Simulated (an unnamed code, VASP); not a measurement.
## HfAl26N27 (Hf_Al) in two plane-wave programs

Wanted: the spread between two codes on one cell, functional and k mesh. The cell is taken from a series of runs on this material, whose earlier steps may have relaxed, scaled, displaced or heated it; both programs get it as it stands.

Calculated with the unnamed code; plane waves, with VASP 6.6.1 beside it; r2SCAN.

**1. The structure**

The cell holds 54 atoms: 26 Al, 27 N and 1 Hf. Cell: a = 9.270 Å, b = 9.270 Å, c = 9.270 Å, α = 60.0°, β = 60.0°, γ = 60.0°. It derives from AlN (AlN (F-43m)). Nearest the centre at fractional (0.333, 0.667, 0.667): Hf54 at 0.12 Å, N41 at 2.03 Å, N43 at 2.04 Å, N44 at 2.09 Å, N35 at 2.09 Å, Al13 at 3.05 Å, Al11 at 3.05 Å, Al16 at 3.07 Å.

As a file:

```cif
data_structure
_symmetry_space_group_name_H-M 'P 1'
_symmetry_Int_Tables_number 1
_cell_length_a 9.2697
_cell_length_b 9.2697
_cell_length_c 9.2697
_cell_angle_alpha 60.000
_cell_angle_beta 60.000
_cell_angle_gamma 60.000
_cell_volume 563.22
loop_
_atom_site_label
_atom_site_type_symbol
_atom_site_fract_x
_atom_site_fract_y
_atom_site_fract_z
_atom_site_occupancy
Al1 Al 0.99889 0.00196 0.00104 1
Al2 Al 0.00045 0.00111 0.33174 1
Al3 Al 0.00653 0.00216 0.66146 1
Al4 Al 0.00045 0.33272 0.00009 1
Al5 Al 0.99997 0.33303 0.33206 1
Al6 Al 0.99974 0.33470 0.66666 1
Al7 Al 0.00651 0.66235 0.00127 1
Al8 Al 0.99970 0.66764 0.33378 1
Al9 Al 0.99512 0.66721 0.66622 1
Al10 Al 0.33462 0.00006 0.99909 1
Al11 Al 0.33137 0.99838 0.33949 1
Al12 Al 0.33045 0.00186 0.66135 1
Al13 Al 0.33139 0.34036 0.99749 1
Al14 Al 0.33564 0.33291 0.33196 1
Al15 Al 0.33566 0.32834 0.66462 1
Al16 Al 0.33044 0.66225 0.00097 1
Al17 Al 0.33564 0.66555 0.32743 1
Al18 Al 0.66647 0.00026 0.99930 1
Al19 Al 0.66741 0.00111 0.33174 1
Al20 Al 0.66644 0.00059 0.66670 1
Al21 Al 0.66744 0.33274 0.00007 1
Al22 Al 0.66732 0.33332 0.33229 1
Al23 Al 0.67202 0.32822 0.66470 1
Al24 Al 0.66643 0.66772 0.99958 1
Al25 Al 0.67199 0.66566 0.32731 1
Al26 Al 0.67233 0.66707 0.66606 1
N27 N 0.08450 0.08373 0.08275 1
N28 N 0.08071 0.08732 0.41246 1
N29 N 0.07946 0.08850 0.75334 1
N30 N 0.08073 0.41336 0.08637 1
N31 N 0.08409 0.41709 0.41612 1
N32 N 0.08477 0.41797 0.74888 1
N33 N 0.07946 0.75424 0.08759 1
N34 N 0.08474 0.74989 0.41702 1
N35 N 0.05705 0.75779 0.75691 1
N36 N 0.41605 0.08521 0.08435 1
N37 N 0.42092 0.08722 0.41223 1
N38 N 0.41621 0.08196 0.74862 1
N39 N 0.42095 0.41314 0.08626 1
N40 N 0.41727 0.41668 0.41573 1
N41 N 0.42738 0.39798 0.74847 1
N42 N 0.41618 0.74957 0.08106 1
N43 N 0.42735 0.74933 0.39717 1
N44 N 0.42992 0.75684 0.75596 1
N45 N 0.75063 0.08386 0.08287 1
N46 N 0.75096 0.08319 0.41633 1
N47 N 0.75366 0.08212 0.74894 1
N48 N 0.75097 0.41736 0.08215 1
N49 N 0.75135 0.41661 0.41567 1
N50 N 0.75020 0.41783 0.74886 1
N51 N 0.75364 0.74989 0.08120 1
N52 N 0.75017 0.74988 0.41685 1
N53 N 0.75017 0.75082 0.74980 1
Hf54 Hf 0.32426 0.67644 0.67559 1
```

**2. The unnamed code: single point, r2SCAN**

The unnamed code runs on its default PAW (the set named soft_2) files.

A single point takes one fixed geometry, so differences don't come from the geometry; what else differs is listed under the comparison.

input.yaml

```yaml
crystal:
  checkpoint: "../qm1_M2.relax.run"
  host: checkpoint
basis:
  ecutwfc: 500
  xc_grid: 2
hamiltonian:
  xc: r2scan
kpoints:
  mp_grid: { grid: [2, 2, 2], shift: [0.5, 0.5, 0.5] }
scf:
  occupations: { method: fermi_dirac, width: 0.01 }
  max_iter: 100
output:
  forces: true
  eigenvalues: true
  charged_corrections: { defect_position: [0.333333, 0.666667, 0.666667] }
checkpoint:
  read: "../qm1_M2.relax.run"
  write: "../qm1_M2.point_neutral.run"
  compress: false
  write_wavefunctions: false
  write_every: 100000
magnetization:
  spin_polarized: true
  initial_magnetization: 1
  spin_locking: { lock_magnetization: hard }
```

Launch:

```console
dft run input.yaml --threads 4 --pin off --max-ram 7536MiB --backend cpu --events-out ev --progress --plain --runs-dir out
```

Numbers of over 12 decimals in the logs are rounded to 6 here.

The program printed:

```text
Warning: This run holds its total moment fixed (magnetization.spin_locking.lock_magnetization: hard) and mixes its density by anderson or broyden (scf.mixing.algorithm, typed or taken by auto). Slabs with a fixed moment have converged under broyden above another state at the same moment, at the default mixing steps and at smaller ones, and under scf.lower_state_search: standard, light or off a state that such a mixer [...]
checkpoint.read: neither the saved density nor the saved orbitals are used: the state is of another total charge, and does not settle where this run's electrons and spins go. The run starts from its atoms. Which states do: the manual's quickstart, A charge series.
crystal.checkpoint: the structure is that of <dir>, a `relax` run, at its step 7: its result, under r2scan at a charge of -1 e; 54 atoms read, 0 with a starting moment; this deck's charge is 0 e; no density is read with it (checkpoint.read); crystal.structure_sha256 for this input is
Engine: dft, aarch64-unknown-linux-gnu
Pseudopotentials: kind: paw
Pseudopotential: Al, paw, valence charge 3, recommended cutoff 500 eV (meta_gga), Al.paw
Pseudopotential: N, paw, valence charge 5, recommended cutoff 500 eV (meta_gga), N.paw
Pseudopotential: Hf, paw, valence charge 26, recommended cutoff 500 eV (meta_gga), Hf.paw
Functional definition: r2SCAN
  parameter k0 = 0.174
  parameter k1 = 0.065
  parameter a1 = 4.9479
  exchange = r2scan_x(k0 = k0, k1 = k1, a1 = a1)
  correlation = r2scan_c
Crystal: 54 atoms, lattice volume = 563.217 Å³
Basis set: ecut = 500 eV, 14331 PW (Γ), exchange–correlation on 144×144×144 points (8 copies of the dense FFT grid, shifted against one another)
Bands: 174, of which v1, the nominal top of the filled ones, is band 120 counted from 1 (119 counted from 0)
Symmetry: 1 space group operations
Space group: P1 (ITA 1), of the structure as read, at distance tolerance 8.3e-5 Å
Magnetic group: BNS 1.1 (UNI 1), of the structure as read, at distance tolerance 8.3e-5 Å
k-points: 4 of 8 (time reversal used)
Non-local potential: Al, projectors of the file, l = 0: 2, l = 1: 2, l = 2: 1
Non-local potential: N, projectors of the file, l = 0: 2, l = 1: 2, l = 2: 1
Non-local potential: Hf, projectors of the file, l = 0: 3, l = 1: 2, l = 2: 2, l = 3: 3
PAW form: soft (Blöchl's): semilocal exchange-correlation on the pseudo side does not see the compensation charge
PAW frozen core: Al, regenerated for the run's functional (the file was generated under x = pbe(κ = 0.804, μ = 0.219515), c = pbe(β = 0.066725))
PAW frozen core: N, regenerated for the run's functional (the file was generated under x = pbe(κ = 0.804, μ = 0.219515), c = pbe(β = 0.066725))
PAW frozen core: Hf, regenerated for the run's functional (the file was generated under x = pbe(κ = 0.804, μ = 0.219515), c = pbe(β = 0.066725))
PAW one-centre angular grid: Al, 302 points (default); XC on 160 Gauss nodes
PAW one-centre angular grid: N, 302 points (default); XC on 160 Gauss nodes
PAW one-centre angular grid: Hf, 974 points (default); XC on 160 Gauss nodes
Initial density: superposition of atomic densities (chi_scale 0.1, normalization cell, long waves kept (reshape's long-wave potential 0.48 eV rms))
Starting moments: Σ|m| = 1 μB on 54 of 54 sites
Initial wavefunctions: pseudopotential atomic-orbital guess
Functional: x = r2scan, c = r2scan; τ floored in thin density (d = 2e-4 eV/Å³)
SCF iter   1: F=—  HF=-40046.117952 eV  |F-HF|=—  |Δ(HF+E_count)|=         —  Δρ=5.12e-2 (↑5.12e-2 ↓4.97e-2)  dr2=1.60e2  dr2_τ=2.47e0  dr2_m=1.48e-2  M=1.000 μB ∫|m|=1.006 μB  β_m=1.00  ethr=3.10e-3  ⟨swp⟩=6.0  Hψ=6098  notcnv=0  defer=187
preconditioner: auto → Kerker (q_TF=auto, 2.365 Å⁻¹)  [metal: Δε(μ)=0.004 eV  Ē_g=13.241 eV  σ=0.010 eV  W_gap=0.11  n_scr=136 (ndim 8)  ℏωp=23.0 eV  f_vac=0.000  D(μ)=47.61/eV (n_scr^D=536)]
spin=Collinear: Kerker preconditioning applied to the charge; magnetization (m = ρ↑ − ρ↓) channel mixes plain (no charge-response kernel on spin).
SCF iter   2: F=—  HF=-40136.409399 eV  |F-HF|=—  |Δ(HF+E_count)|=    9.03e1  Δρ=3.72e-2 (↑3.72e-2 ↓3.69e-2)  dr2=6.75e1  dr2_τ=2.37e-1  dr2_m=4.27e-2  M=1.000 μB ∫|m|=1.066 μB  β_m=1.00  ethr=3.10e-3  ⟨swp⟩=3.0  Hψ=2648  notcnv=0  defer=386  κ⁻¹=1.0e0(r=1)
[...]
atom  15  Al     0.13803071     0.22537433    -0.15279953
  atom  16  N      0.02385885    -0.00576429     0.05652503
  atom  17  Al    -0.30983358    -0.26216527    -0.26144035
  atom  18  N     -0.20946329     0.71182296     0.71291181
  atom  19  Al     0.04702002     0.03143775     0.03023265
  atom  20  N      0.05372269    -0.07236440    -0.07010537
  atom  21  Al    -0.44608909    -0.78473784     0.83421841
  atom  22  N     -0.07644707    -0.01515490    -0.86034044
  atom  23  Al     0.95075113     0.43554092     0.89924717
  atom  24  N     -0.07335064    -0.04516364    -0.02486419
  atom  25  Al    -0.44864410     0.83677969    -0.78867694
  atom  26  N     -0.07447085    -0.86244396    -0.01495225
  atom  27  Al     0.38834338    -0.04268875    -0.04001248
  atom  28  N     -0.01796446     0.00653790     0.00672263
  atom  29  Al    -0.15242798    -0.25864695    -0.23016549
  atom  30  N      1.16077052    -0.44215043     0.36980399
  atom  31  Al     0.95198775     0.90012025     0.43948801
  atom  32  N     -0.07433654    -0.02562195    -0.04261685
  atom  33  Al    -0.14910847    -0.22963470    -0.25703587
  atom  34  N      1.15905719     0.36515552    -0.43973318
  atom  35  Hf    -1.97676305    -0.03760180    -0.03400101
  atom  36  N     -0.01314378    -0.72343250    -0.72335303
  atom  37  Al     0.02641341     0.07598900     0.07602861
  atom  38  N     -0.06635911    -0.05524519    -0.05510254
[...]
atom  47  Al    -0.14261085     0.28319076     0.34551584
  atom  48  N      0.02384680    -0.09781409    -0.14797853
  atom  49  Al     0.00199092     0.06675197     0.02764805
  atom  50  N     -0.10284241     0.01421307    -0.01882619
  atom  51  Al    -0.14269587     0.34545984     0.28384744
  atom  52  N      0.02373175    -0.14906078    -0.09550771
  atom  53  Al    -0.36222131     0.33466817     0.33522733
  atom  54  N      0.02363730    -0.02969827    -0.02967512
  max |Σ_I F_I| component: 5.26e-2 eV/Å
--- Band table (eV; the first three rows and the last of 8) ---
  k-point 0 ↑: bands = [... 116 lower, 7.0557, 7.2473, 7.2650, 10.6115, 10.8382, 12.0388, 12.3102, 12.3642, ... 50 higher]
  k-point 1 ↑: bands = [... 116 lower, 7.0529, 7.1370, 7.2468, 10.4688, 10.9514, 11.8365, 12.4754, 12.5404, ... 50 higher]
  k-point 2 ↑: bands = [... 116 lower, 7.0529, 7.1371, 7.2466, 10.4688, 10.9514, 11.8365, 12.4754, 12.5405, ... 50 higher]
  k-point 3 ↓: bands = [... 116 lower, 7.0634, 7.1615, 7.2181, 11.1822, 11.8846, 12.2237, 12.4336, 12.7254, ... 50 higher]
```

Elapsed: 3 min, on 4 threads of Arm Neoverse V1, shared host; peak memory 3.1 GiB.

**3. VASP: single point, r2SCAN**

The same cell, functional, mesh and smearing now go to VASP, with its own data sets.

Lines of VASP's logs that name or quote its potential files are left out.

INCAR

```
SYSTEM = HfAl26N27
PREC = Accurate
ENCUT = 580
EDIFF = 1E-06
NELM = 200
ISMEAR = -1
SIGMA = 0.01
LREAL = Auto
ALGO = Normal
METAGGA = R2SCAN
LASPH = .TRUE.
NBANDS = 152
ISPIN = 2
MAGMOM = 0 0 0 0 0 0 0 0 0 0 0 0 0 0 0 0 0 0 0 0 0 0 0 0 0 0 0 0.01 0.01 0 0 0 0.01 0 0.01 -0 0.01 0 0.01 0 0.02 0 0.02 0.01 0 0 0 0 0 -0 0 -0 -0 0.07
LMAXMIX = 4
LORBIT = 11
LWAVE = .FALSE.
LCHARG = .FALSE.
ISIF = 2
ISYM = 0
NUPDOWN = 1
GGA_COMPAT = .FALSE.
LMIXTAU = .TRUE.
KPAR = 4
```

POSCAR

```
HfAl26N27
1.0
    0.0000000000      6.5546377405      6.5546377405
    6.5546377405      0.0000000000      6.5546377405
    6.5546377405      6.5546377405      0.0000000000
Al N Hf
26 27 1
Direct
    0.9988919916      0.0019559502      0.0010426131
    0.0004481414      0.0011097624      0.3317362300
    0.0065269595      0.0021642096      0.6614627094
    0.0004486898      0.3327219613      0.0000877440
    0.9999672485      0.3330303525      0.3320630120
    0.9997392052      0.3347025185      0.6666580945
    0.0065113655      0.6623546846      0.0012681700
    0.9997004996      0.6676361741      0.3337774552
    0.9951162437      0.6672058760      0.6662210383
    0.3346152614      0.0000553603      0.9990924387
    0.3313736187      0.9983765811      0.3394914519
    0.3304458685      0.0018594648      0.6613515838
    0.3313896431      0.3403585160      0.9974896535
    0.3356351460      0.3329080817      0.3319615141
    0.3356618949      0.3283391210      0.6646237028
    0.3304401941      0.6622471949      0.0009739379
    0.3356364861      0.6655540316      0.3274331504
    0.6664687440      0.0002627804      0.9992971810
    0.6674093106      0.0011052365      0.3317390266
    0.6664370192      0.0005869496      0.6666986208
    0.6674361878      0.3327352492      0.0000673477
    0.6673213526      0.3333225699      0.3322870872
    0.6720224972      0.3282248093      0.6647025759
    0.6664255967      0.6677199350      0.9995847638
    0.6719896288      0.6656554898      0.3273144127
    0.6723308934      0.6670657675      0.6660638566
    0.0845043426      0.0837265864      0.0827468600
    0.0807129715      0.0873161499      0.4124592744
    0.0794580775      0.0884997802      0.7533449352
    0.0807290317      0.4133616030      0.0863721344
    0.0840876709      0.4170864887      0.4161217573
    0.0847676317      0.4179711806      0.7488836454
    0.0794553746      0.7542444632      0.0875941801
    0.0847395339      0.7498860472      0.4170172541
    0.0570522015      0.7577928405      0.7569131261
    0.4160516391      0.0852136787      0.0843509795
    0.4209186734      0.0872183934      0.4122322017
    0.4162139199      0.0819636891      0.7486233147
    0.4209506479      0.4131364393      0.0862632580
    0.4172684521      0.4166752374      0.4157317045
    0.4273778463      0.3979793379      0.7484734812
    0.4161803689      0.7495669376      0.0810618086
    0.4273531441      0.7493282639      0.3971660266
    0.4299248132      0.7568429588      0.7559596042
    0.7506272098      0.0838620350      0.0828693504
    0.7509606051      0.0831890283      0.4163257758
    0.7536604106      0.0821198735      0.7489393812
    0.7509664509      0.4173589468      0.0821530591
    0.7513463821      0.4166129650      0.4156651804
    0.7502036832      0.4178268984      0.7488638631
    0.7536353786      0.7498893347      0.0811984712
    0.7501698240      0.7498794795      0.4168493625
    0.7501732118      0.7508171951      0.7498036931
    0.3242585727      0.6764402186      0.6755906621
```

KPOINTS

```
Points of the shifted mesh
8
Reciprocal
 0.2500000000  0.2500000000  0.2500000000 1
 0.2500000000  0.2500000000  0.7500000000 1
 0.2500000000  0.7500000000  0.2500000000 1
 0.2500000000  0.7500000000  0.7500000000 1
 0.7500000000  0.2500000000  0.2500000000 1
 0.7500000000  0.2500000000  0.7500000000 1
 0.7500000000  0.7500000000  0.2500000000 1
 0.7500000000  0.7500000000  0.7500000000 1
```

The projector-augmented-wave data sets are Al, N and Hf_pv (PBE family, release 64).

Launch:

```console
mpirun -np 8 vasp_std
```

The program printed:

```text
[banner, memory and clock lines left out]
running    8 mpi-ranks, on    1 nodes
[...]
|                                                                             |
|           W    W    AA    RRRRR   N    N  II  N    N   GGGG   !!!           |
|           W    W   A  A   R    R  NN   N  II  NN   N  G    G  !!!           |
|           W    W  A    A  R    R  N N  N  II  N N  N  G       !!!           |
|           W WW W  AAAAAA  RRRRR   N  N N  II  N  N N  G  GGG   !            |
|           WW  WW  A    A  R   R   N   NN  II  N   NN  G    G                |
|           W    W  A    A  R    R  N    N  II  N    N   GGGG   !!!           |
|                                                                             |
|     For optimal performance we recommend to set                             |
|       NCORE = 2 up to number-of-cores-per-socket                            |
|     NCORE specifies how many cores store one orbital (NPAR=cpu/NCORE).      |
|     This setting can greatly improve the performance of VASP for DFT.       |
[...]
|                                                                             |
|     You enforced a specific xc type in the INCAR file but a different       |
|     [... a line on the potential file left out ...]
|     I HOPE YOU KNOW WHAT YOU ARE DOING!                                     |
|                                                                             |

 LDA part: xc-table for (None), standard interpolation
 POSCAR, INCAR and KPOINTS ok, starting setup
[...]
entering main loop
       N       E                     dE             d eps       ncg     rms          rms(c)
DAV:   1     0.893980635708E+03    0.89398E+03   -0.11536E+05  4864   0.150E+03
DAV:   2    -0.560639143554E+03   -0.14546E+04   -0.13802E+04  6000   0.311E+02
DAV:   3    -0.673004696616E+03   -0.11237E+03   -0.11119E+03  5888   0.916E+01
DAV:   4    -0.674763604551E+03   -0.17589E+01   -0.17525E+01  5656   0.122E+01
[...]
DAV:  22    -0.553384784121E+03   -0.64176E-05   -0.16671E-06  3576   0.499E-03    0.346E-03
DAV:  23    -0.553384786362E+03   -0.22413E-05   -0.10442E-06  3472   0.397E-03    0.209E-03
DAV:  24    -0.553384785968E+03    0.39411E-06   -0.22593E-07  2816   0.161E-03
   1 F= -.55338479E+03 E0= -.55338479E+03  d E =-.657542E-06  mag=     1.0000
```

From OUTCAR (step 3):

```text
  FREE ENERGIE OF THE ION-ELECTRON SYSTEM (eV)
  ---------------------------------------------------
  free  energy   TOTEN  =      -553.3847859684 eV

  energy  without entropy=     -553.3847853108  energy(sigma->0) =     -553.38478564

 magnetization (x)
# of ion       s       p       d       tot
------------------------------------------
    1        0.000   0.002   0.000   0.002
    2        0.000   0.001   0.000   0.001
    3        0.000   0.006   0.000   0.006
    4        0.000   0.001   0.000   0.001
    5        0.001   0.003   0.000   0.004
    6        0.000   0.002   0.000   0.002
    7        0.000   0.006   0.000   0.006
    8        0.000   0.002   0.000   0.002
    9        0.000   0.001   0.000   0.001
   10        0.000   0.001   0.000   0.001
   11       -0.000   0.006   0.000   0.006
   12        0.000   0.006   0.000   0.006
   13       -0.000   0.006   0.000   0.006
[...]
--------------------------------------------------
tot          0.050   0.180   0.137   0.368
```

Harder data sets than Hf_pv exist (the GW ones), and pressures, volumes and forces can shift noticeably with them.

**4. Comparison**

Known differences besides the potentials themselves: VASP starts from the moments at which the unnamed code ended; VASP keeps PBE cores, the unnamed code makes them for the functional; the data sets hold 239 valence electrons in the unnamed code (on its default PAW (the set named soft_2) files) and 223 in VASP; the cutoff is 500 eV in the unnamed code and 580 eV in VASP (PREC = Accurate, projectors in real space); site moments are counted in spheres of each program's own size. Total energies have different zeros and are not compared.

Compared:

```tsv
quantity	unnamed code	VASP	difference
total moment, fixed by the input (μB)	1.00	1.00	0.00
moment on Hf54 (μB)	0.07	0.21	-0.14
```

Forces on 8 of the 54 atoms, those with the largest forces and the largest differences (eV/Å; atoms numbered as in POSCAR):

```tsv
atom	unnamed code x, y, z	VASP x, y, z
Al3	0.976, -0.871, -0.416	0.969, -0.866, -0.419
Al7	0.979, -0.418, -0.872	0.971, -0.421, -0.868
Al12	0.951, 0.436, 0.899	0.942, 0.440, 0.895
Al16	0.952, 0.900, 0.439	0.943, 0.898, 0.443
N35	-0.209, 0.712, 0.713	-0.236, 0.736, 0.737
N41	1.161, -0.442, 0.370	1.196, -0.469, 0.396
N43	1.159, 0.365, -0.440	1.195, 0.391, -0.466
Hf54	-1.977, -0.038, -0.034	-1.994, -0.038, -0.036
```

The forces differ by 8.6 meV/Å r.m.s., which is 2.1 % of the r.m.s. force of 0.411 eV/Å (both taken over all components). The two runs ended with unlike total or site moments, perhaps in different magnetic states; the other differences may follow from that, so they don't measure the programs' precision.

**5. Summary of results**

```yaml
difference_in_moment_on_hf54_single_point_r2scan: -0.14 μB
```

The difference in moment on Hf54 is -0.14 μB (single point, r2SCAN). The data sets hold unlike numbers of valence electrons (239 in the unnamed code and 223 in VASP), so part of the differences may come from the potentials. The runs of the single point, r2SCAN pair ended with unlike moments, so it says little about numerical agreement. What causes the difference of the single point, r2SCAN pair stays open here. How closely two codes agree says nothing of how well the functional describes the real material.

[Lines on the potential files, build, host, timing and source positions are cut from VASP's logs without a mark.]

[Logs are printed without paths, hosts, clocks, repeated set-up lines and the standing remarks that a program may print on its own settings, such as how far it seeks lower states.]

[Hosts, paths, dates, database ids (printed as entryN), source tags and the programs' standing remarks are cut or masked in the printed files.]

[VASP runs that did not converge can be left out without a line of their own.]
